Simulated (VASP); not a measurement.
Data:

```yaml
crystal:
  lattice:
    - [2.86726, 0.00000, 0.00000]
    - [0.00000, 2.86726, 0.00000]
    - [0.00000, 0.00000, 2.86726]
  atoms:
    - { symbol: Al, position: [0.50000, 0.50000, 0.50000] }
    - { symbol: Fe, position: [0.00000, 0.00000, 0.00000] }
```

Level of theory: PBE GGA, VASP's PBE PAW potentials (set 64) (plane waves; VASP 6.6.1). Numerical set-up: 480 eV cut-off, 12×12×12 Γ-centred mesh, first-order Methfessel-Paxton smearing of 0.10 eV, potentials Al Fe.

Each row applies one change to this cell, which was relaxed at other settings and keeps the small stress of the first row; at a fixed cut-off the stress holds a Pulay part, so it need not integrate to ΔE exactly. Stress is in GPa, positive when the cell is compressed.

```json
[
 {"change": "none", "ΔE (meV/atom)": "0.0", "σxx": "0.23", "σyy": "0.23", "σzz": "0.23", "largest shear component, with its sign (GPa)": "0.00", "largest force (eV/Å)": "0.000"},
 {"change": "atom 1 (Al) moved by -0.050 Å along z", "ΔE (meV/atom)": "5.1", "σxx": "0.42", "σyy": "0.42", "σzz": "0.22", "largest shear component, with its sign (GPa)": "0.00", "largest force (eV/Å)": "0.410"},
 {"change": "isotropic strain of +0.5 %", "ΔE (meV/atom)": "1.3", "σxx": "-2.40", "σyy": "-2.40", "σzz": "-2.40", "largest shear component, with its sign (GPa)": "0.00", "largest force (eV/Å)": "0.000"},
 {"change": "atom 1 (Al) moved by -0.150 Å along z", "ΔE (meV/atom)": "(withheld)", "σxx": "(withheld)", "σyy": "(withheld)", "σzz": "(withheld)", "largest shear component, with its sign (GPa)": "(withheld)", "largest force (eV/Å)": "(withheld)"},
 {"change": "atom 2 (Fe) moved by -0.025 Å along y", "ΔE (meV/atom)": "1.3", "σxx": "0.22", "σyy": "0.17", "σzz": "0.22", "largest shear component, with its sign (GPa)": "0.00", "largest force (eV/Å)": "0.205"},
 {"change": "atom 2 (Fe) moved by 0.050 Å along y", "ΔE (meV/atom)": "5.1", "σxx": "0.42", "σyy": "0.22", "σzz": "0.42", "largest shear component, with its sign (GPa)": "0.00", "largest force (eV/Å)": "0.410"}
]
```

Question: What belongs in the gaps?

Answer: 
- atom 1 (Al) moved by -0.150 Å along z, ΔE (meV/atom): 46.0
- atom 1 (Al) moved by -0.150 Å along z, σxx: 2.48
- atom 1 (Al) moved by -0.150 Å along z, σyy: 2.48
- atom 1 (Al) moved by -0.150 Å along z, σzz: 0.66
- atom 1 (Al) moved by -0.150 Å along z, largest shear component, with its sign (GPa): 0.00
- atom 1 (Al) moved by -0.150 Å along z, largest force (eV/Å): 1.221

Failed runs are left out, and for metals the shear rows, which the mesh's noise covers.

The compound is FeAl in the CsCl type structure. The run is not spin-polarised, so no magnetic state was tried. The electron count is odd and the run is not spin-polarised, which forces a metal.
